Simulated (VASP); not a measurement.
Computed with PBE GGA, VASP's PBE PAW potentials (set 64) (plane waves; VASP).

VASP ran on this input.

### KPOINTS
```
K-points
0
Gamma
6 6 3
0 0 0
```

INCAR:
```
SYSTEM = PtSe2
PREC = Accurate; ENCUT = 300; LREAL = .False.
LASPH = .True.
EDIFF = 1E-6; NELM = 100; ALGO = Normal
LMAXMIX = 6
ISMEAR = 0; SIGMA = 0.01
GGA = PE
ISIF = 2
LWAVE = .False.; LCHARG = .False.
```

**POSCAR**
```
PtSe2
1
    3.6347860000     0.0000000000     0.0000000000
   -1.8173930000     3.1478170000     0.0000000000
    0.0000000000     0.0000000000     5.6908640000
Pt Se
1 2
Direct
  0.0000000000   0.0000000000   0.0000000000
  0.6666670000   0.3333330000   0.7746100000
  0.3333330000   0.6666670000   0.2253900000
```

POTCAR, in this order: Pt Se (PBE.64 set). Program: vasp_std.

The run wrote:

**OSZICAR**
```
       N       E                     dE             d eps       ncg     rms          rms(c)
DAV:   1     0.808264709650E+02    0.80826E+02   -0.74079E+03   542   0.805E+02
DAV:   2    -0.117784266839E+02   -0.92605E+02   -0.90010E+02   671   0.185E+02
DAV:   3    -0.149176915543E+02   -0.31393E+01   -0.31321E+01   643   0.382E+01
DAV:   4    -0.149413738205E+02   -0.23682E-01   -0.23679E-01   657   0.357E+00
DAV:   5    -0.149416875771E+02   -0.31376E-03   -0.31375E-03   629   0.385E-01    0.147E+01
DAV:   6    -0.142653020034E+02    0.67639E+00   -0.46833E+00   517   0.220E+01    0.803E+00
DAV:   7    -0.141252714926E+02    0.14003E+00   -0.85413E-01   517   0.976E+00    0.418E+00
DAV:   8    -0.141036981285E+02    0.21573E-01   -0.47925E-02   580   0.185E+00    0.770E-01
DAV:   9    -0.141011334865E+02    0.25646E-02   -0.10622E-02   629   0.111E+00    0.152E-01
DAV:  10    -0.141014033950E+02   -0.26991E-03   -0.12466E-03   622   0.283E-01    0.562E-02
DAV:  11    -0.141014133943E+02   -0.99993E-05   -0.49603E-05   657   0.697E-02    0.266E-02
DAV:  12    -0.141014174878E+02   -0.40936E-05   -0.17744E-05   601   0.338E-02    0.297E-03
DAV:  13    -0.141014180299E+02   -0.54208E-06   -0.15241E-06   458   0.101E-02
   1 F= -.14101418E+02 E0= -.14101418E+02  d E =-.511406E-50
```

**OUTCAR**
```
------------------------ aborting loop because EDIFF is reached ----------------------------------------
  FORCE on cell =-STRESS in cart. coord.  units (eV):
  Direction    XX          YY          ZZ          XY          YZ          ZX
  --------------------------------------------------------------------------------------
  Total        5.1146507      5.1146507      3.2599602      0.0000000     -0.0000000      0.0000000
  in kB      125.8519748    125.8519738     80.2151401      0.0000000     -0.0000000      0.0000000
  external PRESSURE =     110.6396962 kB  Pullay stress =       0.0000000 kB
  volume of cell :       65.11
      direct lattice vectors                 reciprocal lattice vectors
     3.634786000  0.000000000  0.000000000     0.275119361  0.158840238  0.000000000
    -1.817393000  3.147817000  0.000000000     0.000000000  0.317680475  0.000000000
     0.000000000  0.000000000  5.690864000     0.000000000  0.000000000  0.175720242
 POSITION                                       TOTAL-FORCE (eV/Angst)
 -----------------------------------------------------------------------------------
      0.00000      0.00000      0.00000        -0.000000      0.000000      0.000000
      1.81739      1.04927      4.40820         0.000000      0.000000     -1.103011
     -0.00000      2.09855      1.28266        -0.000000     -0.000000      1.103011
 -----------------------------------------------------------------------------------
    total drift:                                0.000000     -0.000000      0.000000
  FREE ENERGIE OF THE ION-ELECTRON SYSTEM (eV)
  ---------------------------------------------------
  free  energy   TOTEN  =       -14.1014180299 eV

  energy  without entropy=      -14.1014180299  energy(sigma->0) =      -14.10141803
```
(Selected blocks of OUTCAR.)

At this cut-off the stress carries a Pulay error, which pulls relaxed volumes low.

The structure is a computed database's PtSe2 entry with its cell scaled; it is compressed here, hence the large pressure and forces. How this phase stands against other phases isn't given here. The cell was not relaxed at this level. The run is one of a series of settings (KPOINTS 6×6×3 Γ-centred mesh against the base run), some of them coarse on purpose.
